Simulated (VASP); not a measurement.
**Gap, carriers and strain in SnMo (Fm-3m)**

The runs below take SnMo at its given cell and follow the band edges through several levels. The cell is generated by rule, not measured, and may not be a known phase.

Calculated with VASP 6.6.1; LDA; plane waves and PAW (Mo_sv, Sn_d), in the first sound run; inputs show where later runs differ.

This is a report of a sequence of runs, with most program output left out.

The structure was built from a prototype and need not be the compound's stable phase.

### 1. The starting structure

The structure is cubic, space group Fm-3m (No. 225). The conventional cell has a = 5.900 Å, b = 5.900 Å, c = 5.900 Å, α = 90.00°, β = 90.00°, γ = 90.00°. Nearest to Mo lie 6 Sn at 2.95 Å. Sn has 6 Mo at 2.95 Å nearest. Farther neighbours are not listed.

Structure file:

```xyz
2
Lattice="0.0000 2.9500 2.9500 2.9500 0.0000 2.9500 2.9500 2.9500 0.0000" Properties=species:S:1:pos:R:3 pbc="T T T"
Mo    0.0000    0.0000    0.0000
Sn    2.9500    2.9500    2.9500
```

### 2. Relaxation of the atoms

The cell is kept as given; the atoms are relaxed first, so that no residual force shifts the band edges.

INCAR reads:

```
SYSTEM = SnMo
PREC = Accurate
ENCUT = 400
EDIFF = 1E-06
NELM = 100
ISMEAR = 0
SIGMA = 0.02
LREAL = .FALSE.
ALGO = Normal
GGA = CA
NBANDS = 20
LASPH = .TRUE.
LORBIT = 11
LWAVE = .FALSE.
LCHARG = .FALSE.
KPAR = 4
IBRION = 2
NSW = 40
ISIF = 2
EDIFFG = -0.005
```

POSCAR reads:

```
SnMo
1.0
    0.0000000000      2.9500000000      2.9500000000
    2.9500000000      0.0000000000      2.9500000000
    2.9500000000      2.9500000000      0.0000000000
Mo Sn
1 1
Direct
    0.0000000000      0.0000000000      0.0000000000
    0.5000000000      0.5000000000      0.5000000000
```

KPOINTS reads:

```
Automatic mesh
0
Gamma
8 8 8
0 0 0
```

Potentials, in the order of the species: Mo_sv and Sn_d (LDA family, release 64).

Started as:

```bash
$ mpirun -np 4 vasp_std
```

Run time: 6.6 s. Hardware: 4 MPI ranks of Intel Xeon Platinum 8259CL at 2.50GHz (Skylake/Cascade Lake), shared host; peak memory 0.56 GiB.

The k-mesh is coarse for a metal. The run keeps the 48 symmetry operations of its start, so it cannot find a distortion of lower symmetry.

The forces vanish from the start, and no atom moves.

This step gave:

```
SCF cycles              : 12
electrons               : 28
bands                   : 20
irreducible k-points    : 29
symmetry operations     : 48
free energy (TOTEN)     : -13.91 eV
energy at zero smearing : -13.91 eV
Fermi energy            : 7.026 eV
pressure                : -20.45 GPa
metallic                : yes
```

### 3. Bands on a dense mesh

A dense even mesh and a path are solved together, since either alone can miss a band edge.

INCAR: that of step 2 with these lines changed.

```diff
@@ -10,3 +10,3 @@
 GGA = CA
-NBANDS = 20
+NBANDS = 26
 LASPH = .TRUE.
@@ -16,5 +16,2 @@
 KPAR = 4
-IBRION = 2
-NSW = 40
 ISIF = 2
-EDIFFG = -0.005
```

POSCAR is that of step 2.

KPOINTS reads:

```
Automatic mesh
0
Gamma
12 12 12
0 0 0
```

KPOINTS_OPT reads:

```
Line mode
24
Line-mode
Reciprocal
  0.00000000   0.00000000   0.00000000 GAMMA
  0.50000000   0.00000000   0.50000000 X

  0.50000000   0.00000000   0.50000000 X
  0.50000000   0.25000000   0.75000000 W

  0.50000000   0.25000000   0.75000000 W
  0.37500000   0.37500000   0.75000000 K

  0.37500000   0.37500000   0.75000000 K
  0.00000000   0.00000000   0.00000000 GAMMA

  0.00000000   0.00000000   0.00000000 GAMMA
  0.50000000   0.50000000   0.50000000 L

  0.50000000   0.50000000   0.50000000 L
  0.62500000   0.25000000   0.62500000 U

  0.62500000   0.25000000   0.62500000 U
  0.50000000   0.25000000   0.75000000 W

  0.50000000   0.25000000   0.75000000 W
  0.50000000   0.50000000   0.50000000 L

  0.50000000   0.50000000   0.50000000 L
  0.37500000   0.37500000   0.75000000 K

  0.62500000   0.25000000   0.62500000 U
  0.50000000   0.00000000   0.50000000 X
```

Started as:

```bash
$ mpirun -np 4 vasp_std
```

The job ended after 41 s (4 MPI ranks; peak memory 0.83 GiB; 2.4 min of CPU time).

This step gave:

```
bands                : 26
irreducible k-points : 72
Fermi energy         : 6.998 eV
pressure             : -20.46 GPa
```

Electronic bands along the path, in eV, zero at the Fermi level; # counts the bands kept:

```csv
point,#1,#2,#3,#4,#5,#6,#7,#8
Γ,-9.07,-0.79,-0.79,-0.79,-0.48,-0.48,2.64,2.64
0.52 of the way,-8.04,-2.59,-1.29,-0.77,-0.77,-0.26,2.13,2.13
X,-7.12,-2.73,-1.65,-0.05,0.19,0.19,0.40,0.40
0.52 of the way,-6.97,-2.66,-1.98,-1.59,0.40,0.46,0.51,0.74
W,-6.81,-2.41,-2.41,-2.31,0.40,0.63,0.63,0.80
0.52 of the way,-6.85,-2.64,-2.55,-1.80,0.08,0.28,0.75,1.22
K,-6.87,-2.74,-2.59,-1.50,-0.26,0.22,0.81,1.32
0.52 of the way,-8.03,-2.41,-1.75,-1.66,-0.46,-0.05,1.40,2.33
Γ,-9.07,-0.79,-0.79,-0.79,-0.48,-0.48,2.64,2.64
0.48 of the way,-8.35,-2.00,-1.49,-1.49,-0.39,-0.39,0.97,4.18
L,-6.84,-4.37,-2.17,-2.17,0.08,0.08,0.62,4.73
0.48 of the way,-6.83,-3.92,-2.25,-1.99,0.04,0.09,0.55,3.16
U,-6.87,-2.74,-2.59,-1.50,-0.26,0.22,0.81,1.32
0.48 of the way,-6.85,-2.64,-2.55,-1.80,0.08,0.28,0.75,1.22
W,-6.81,-2.41,-2.41,-2.31,0.40,0.63,0.63,0.80
0.48 of the way,-6.82,-3.68,-2.27,-1.95,0.05,0.15,0.51,2.91
L,-6.84,-4.37,-2.17,-2.17,0.08,0.08,0.62,4.73
0.48 of the way,-6.83,-3.92,-2.25,-1.99,0.04,0.09,0.55,3.16
K,-6.87,-2.74,-2.59,-1.50,-0.26,0.22,0.81,1.32
jump to U,-6.87,-2.74,-2.59,-1.50,-0.26,0.22,0.81,1.32
0.48 of the way,-7.04,-2.70,-1.93,-0.87,-0.22,0.35,0.52,1.24
X,-7.12,-2.73,-1.65,-0.05,0.19,0.19,0.40,0.40
```

Of the projections kept (Mo, Sn), the largest for each band there; the rest of the weight can lie on other orbitals:

```csv
point,#1,#2,#3,#4,#5,#6,#7,#8
Γ,Sn 0.84,Mo 0.97,Mo 0.97,Mo 0.97,Mo 0.94,Mo 0.94,Sn 0.93,Sn 0.93
X,Sn 0.80,Sn 0.81,Mo 0.94,Mo 0.95,Sn 0.86,Sn 0.86,Mo 1.00,Mo 1.00
W,Sn 0.83,Mo 0.54,Mo 0.54,Mo 0.63,Mo 1.00,Mo 0.82,Mo 0.82,Mo 0.89
K,Sn 0.83,Mo 0.58,Sn 0.60,Mo 0.72,Mo 0.85,Mo 1.00,Mo 0.93,Mo 0.89
Γ,Sn 0.84,Mo 0.97,Mo 0.97,Mo 0.97,Mo 0.94,Mo 0.94,Sn 0.93,Sn 0.93
L,Sn 0.95,Mo 0.52,Mo 0.75,Mo 0.75,Mo 0.99,Mo 0.99,Mo 0.95,Sn 0.84
```

At -20.5 GPa the cell is away from the equilibrium volume of this level: left free, it would shrink.

### 4. Bands with spin-orbit coupling

This step: LDA, spin-orbit coupling; plane waves and PAW (Mo_sv, Sn_d); invented cell (VASP 6.6.1).

Spin-orbit coupling can split and shift the band edges, more so for heavy elements, so the bands are solved again with spinors.

INCAR: that of step 3 with these lines changed.

```diff
@@ -10,4 +10,9 @@
 GGA = CA
-NBANDS = 26
+LNONCOLLINEAR = .TRUE.
+MAGMOM = 0 0 0 0 0 0
+NBANDS = 40
+GGA_COMPAT = .FALSE.
 LASPH = .TRUE.
+LSORBIT = .TRUE.
+LMAXMIX = 4
 LORBIT = 11
```

POSCAR is that of step 3.

KPOINTS reads:

```
Automatic mesh
0
Gamma
8 8 8
0 0 0
```

KPOINTS_OPT: that of step 3 with these lines changed.

```diff
@@ -1,3 +1,3 @@
 Line mode
-24
+16
 Line-mode
```

Started as:

```bash
$ mpirun -np 4 vasp_ncl
```

Run time: 1.7 min. Hardware: 4 MPI ranks; peak memory 1.1 GiB; 5.9 min of CPU time.

Numbers from this step:

- bands: 40
- irreducible k-points: 29
- free energy (TOTEN): -14.08 eV
- energy at zero smearing: -14.08 eV
- Fermi energy: 7.013 eV
- pressure: -20.39 GPa

The spin moment in the PAW sphere vanishes on all atoms.

On-site spin-orbit energy by atom:

```csv
atom,on-site spin-orbit energy (eV)
Mo1,-0.224
Sn2,-0.120
```

The electronic bands at the labelled points (eV, zero at the Fermi level; # counts the bands kept):

```csv
point,#7,#8,#9,#10,#11,#12,#13,#14
Γ,-0.71,-0.71,-0.46,-0.46,-0.46,-0.46,2.10,2.10
0.53 of the way,-0.86,-0.86,-0.69,-0.69,-0.25,-0.25,1.89,1.89
X,-0.06,-0.06,-0.03,-0.03,0.34,0.34,0.38,0.38
0.53 of the way,-1.63,-1.63,0.37,0.37,0.43,0.43,0.54,0.54
W,-2.29,-2.29,0.38,0.38,0.55,0.55,0.68,0.68
0.53 of the way,-1.80,-1.80,0.06,0.06,0.26,0.26,0.75,0.75
K,-1.51,-1.51,-0.26,-0.26,0.21,0.21,0.81,0.81
0.47 of the way,-1.80,-1.80,-0.40,-0.40,0.04,0.04,1.33,1.33
Γ,-0.71,-0.71,-0.46,-0.46,-0.46,-0.46,2.10,2.10
0.47 of the way,-1.46,-1.46,-0.42,-0.42,-0.39,-0.39,0.99,0.99
L,-2.15,-2.15,0.04,0.04,0.08,0.08,0.63,0.63
0.47 of the way,-2.01,-2.01,0.02,0.02,0.09,0.09,0.56,0.56
U,-1.51,-1.51,-0.26,-0.26,0.21,0.21,0.81,0.81
0.47 of the way,-1.80,-1.80,0.06,0.06,0.26,0.26,0.75,0.75
W,-2.29,-2.29,0.38,0.38,0.55,0.55,0.68,0.68
0.47 of the way,-1.95,-1.95,0.03,0.03,0.14,0.14,0.52,0.52
L,-2.15,-2.15,0.04,0.04,0.08,0.08,0.63,0.63
0.47 of the way,-2.01,-2.01,0.02,0.02,0.09,0.09,0.56,0.56
K,-1.51,-1.51,-0.26,-0.26,0.21,0.21,0.81,0.81
jump to U,-1.51,-1.51,-0.26,-0.26,0.21,0.21,0.81,0.81
0.47 of the way,-0.93,-0.93,-0.23,-0.23,0.32,0.32,0.53,0.53
X,-0.06,-0.06,-0.03,-0.03,0.34,0.34,0.38,0.38
```

Of the projections kept (Mo, Sn), the largest for each band there; the rest of the weight can lie on other orbitals:

```csv
point,#7,#8,#9,#10,#11,#12,#13,#14
Γ,Mo 0.97,Mo 0.97,Mo 0.94,Mo 0.94,Mo 0.94,Mo 0.94,Sn 0.93,Sn 0.93
X,Mo 0.96,Mo 0.96,Sn 0.86,Sn 0.86,Mo 1.00,Mo 1.00,Sn 0.86,Sn 0.86
W,Mo 0.64,Mo 0.64,Mo 0.99,Mo 0.99,Mo 0.82,Mo 0.82,Mo 0.83,Mo 0.83
K,Mo 0.72,Mo 0.72,Mo 0.85,Mo 0.85,Mo 1.00,Mo 1.00,Mo 0.93,Mo 0.93
Γ,Mo 0.97,Mo 0.97,Mo 0.94,Mo 0.94,Mo 0.94,Mo 0.94,Sn 0.93,Sn 0.93
L,Mo 0.76,Mo 0.76,Mo 1.00,Mo 1.00,Mo 0.99,Mo 0.99,Mo 0.96,Mo 0.96
```

### 5. Orbitals for bands with HSE06

This step: PBE; plane waves and PAW (Mo_sv, Sn_d); invented cell (VASP 6.6.1).

The hybrid starts from PBE orbitals, which saves many expensive cycles.

INCAR reads:

```
SYSTEM = SnMo
PREC = Accurate
ENCUT = 400
EDIFF = 1E-05
NELM = 100
ISMEAR = 0
SIGMA = 0.02
LREAL = .FALSE.
ALGO = Normal
GGA = PE
NBANDS = 20
LASPH = .TRUE.
LORBIT = 11
LWAVE = .TRUE.
LCHARG = .FALSE.
KPAR = 4
```

POSCAR is that of step 4.

KPOINTS reads:

```
Automatic mesh
0
Gamma
4 4 4
0 0 0
```

Started as:

```bash
$ mpirun -np 4 vasp_std
```

Run time: 4.2 s. Hardware: 4 MPI ranks; peak memory 0.56 GiB; 13 s of CPU time.

The PAW data sets were made with LDA, a small mismatch for this functional.

This step gave:

* SCF cycles: 11
* bands: 20
* irreducible k-points: 8
* free energy (TOTEN): -12.38 eV
* energy at zero smearing: -12.38 eV
* Fermi energy: 7.253 eV
* pressure: -15.32 GPa

### 6. Bands with HSE06

This step: HSE06; plane waves and PAW (Mo_sv, Sn_d); invented cell (VASP 6.6.1).

A quarter of screened exact exchange corrects much of the semilocal gap error; its cost forces a coarser mesh.

INCAR reads:

```
SYSTEM = SnMo
PREC = Accurate
ENCUT = 400
EDIFF = 1E-06
NELM = 100
ISMEAR = 0
SIGMA = 0.02
LREAL = .FALSE.
ALGO = Normal
LHFCALC = .TRUE.
AEXX = 0.25
GGA = PE
HFSCREEN = 0.2
LASPH = .TRUE.
NBANDS = 20
PRECFOCK = Fast
LORBIT = 11
LWAVE = .FALSE.
LCHARG = .FALSE.
KPAR = 4
ISIF = 2
```

POSCAR is that of step 5.

KPOINTS is that of step 5.

KPOINTS_OPT: that of step 4 with these lines changed.

```diff
@@ -1,3 +1,3 @@
 Line mode
-16
+8
 Line-mode
```

The run starts from files that an earlier step left in the folder.

Started as:

```bash
$ mpirun -np 4 vasp_std
```

It took 9.6 min on 4 MPI ranks; peak memory 1 GiB; 34 min of CPU time.

The k-mesh is coarse for exact exchange; in a metal the Fermi energy and the levels can shift by several tenths of an eV on a finer one.

Numbers from this step:

| Property | Result |
| --- | --- |
| SCF cycles | 10 |
| free energy (TOTEN) | -14.53 eV |
| energy at zero smearing | -14.53 eV |
| Fermi energy | 7.118 eV |
| pressure | -19.27 GPa |

Electronic bands along the path, in eV, zero at the Fermi level; # counts the bands kept:

```csv
point,#1,#2,#3,#4,#5,#6,#7,#8
Γ,-10.11,-0.87,-0.87,-0.87,-0.73,-0.73,3.11,3.11
0.57 of the way,-8.75,-3.20,-1.54,-0.72,-0.72,-0.37,2.49,2.49
X,-7.90,-3.19,-1.89,-0.13,0.27,0.27,0.90,0.90
0.43 of the way,-7.77,-3.12,-2.17,-1.50,0.55,0.90,0.92,0.96
W,-7.52,-2.78,-2.78,-2.64,0.90,0.98,0.98,1.12
0.57 of the way,-7.57,-3.03,-2.96,-2.05,0.26,0.69,1.26,1.61
K,-7.59,-3.11,-3.01,-1.80,-0.05,0.64,1.33,1.70
0.43 of the way,-8.48,-3.31,-2.31,-2.16,-0.21,0.31,1.74,2.66
Γ,-10.11,-0.87,-0.87,-0.87,-0.73,-0.73,3.11,3.11
0.43 of the way,-9.44,-1.97,-1.68,-1.68,-0.44,-0.44,1.58,4.56
L,-7.51,-4.95,-2.60,-2.60,0.36,0.36,1.19,5.20
0.43 of the way,-7.51,-4.54,-2.65,-2.42,0.32,0.40,1.07,3.97
U,-7.59,-3.11,-3.01,-1.80,-0.05,0.64,1.33,1.70
0.43 of the way,-7.57,-3.03,-2.96,-2.05,0.26,0.69,1.26,1.61
W,-7.52,-2.78,-2.78,-2.64,0.90,0.98,0.98,1.12
0.43 of the way,-7.52,-4.03,-2.69,-2.30,0.38,0.46,0.99,3.19
L,-7.51,-4.95,-2.60,-2.60,0.36,0.36,1.19,5.20
0.43 of the way,-7.51,-4.54,-2.65,-2.42,0.32,0.40,1.07,3.97
K,-7.59,-3.11,-3.01,-1.80,-0.05,0.64,1.33,1.70
jump to U,-7.59,-3.11,-3.01,-1.80,-0.05,0.64,1.33,1.70
0.57 of the way,-7.83,-3.15,-2.09,-0.88,-0.03,0.85,0.98,1.19
X,-7.90,-3.19,-1.89,-0.13,0.27,0.27,0.90,0.90
```

Of the projections kept (Mo, Sn), the largest for each band there; the rest of the weight can lie on other orbitals:

```csv
point,#1,#2,#3,#4,#5,#6,#7,#8
Γ,Sn 0.84,Mo 0.96,Mo 0.96,Mo 0.96,Mo 0.94,Mo 0.94,Sn 0.94,Sn 0.94
X,Sn 0.78,Sn 0.81,Mo 0.94,Mo 0.95,Sn 0.86,Sn 0.86,Mo 1.00,Mo 1.00
W,Sn 0.82,Mo 0.51,Mo 0.51,Mo 0.64,Mo 1.00,Mo 0.83,Mo 0.83,Mo 0.88
K,Sn 0.82,Mo 0.58,Sn 0.63,Mo 0.72,Mo 0.83,Mo 1.00,Mo 0.94,Mo 0.87
Γ,Sn 0.84,Mo 0.96,Mo 0.96,Mo 0.96,Mo 0.94,Mo 0.94,Sn 0.94,Sn 0.94
L,Sn 0.95,Mo 0.51,Mo 0.74,Mo 0.74,Mo 1.00,Mo 1.00,Mo 0.95,Sn 0.87
```

### 7. Summary of results

```
gap, LDA                               : none
gap with spin-orbit coupling           : none
gap, HSE06 without spin-orbit coupling : none
```

In words: At this level the bands overlap or touch. Masses were not obtained, since there is no gap at this level. The strain response was not obtained, since there is no gap at this level.

[Lines on the potential files, build, host, timing and source positions are cut from VASP's logs without a mark.]

[Logs are printed without paths, hosts, clocks, repeated set-up lines and the standing remarks that a program may print on its own settings, such as how far it seeks lower states.]

[Hosts, paths, dates, database ids (printed as entryN), source tags and the programs' standing remarks are cut or masked in the printed files.]

[In band tables of VASP the shares of atoms and orbitals are scaled to a sum of 1 inside the atoms' spheres.]

[Gaps and slopes under strain along one axis are those of the sampled path and mesh points; where strain splits equal valleys, another of them can be the edge.]
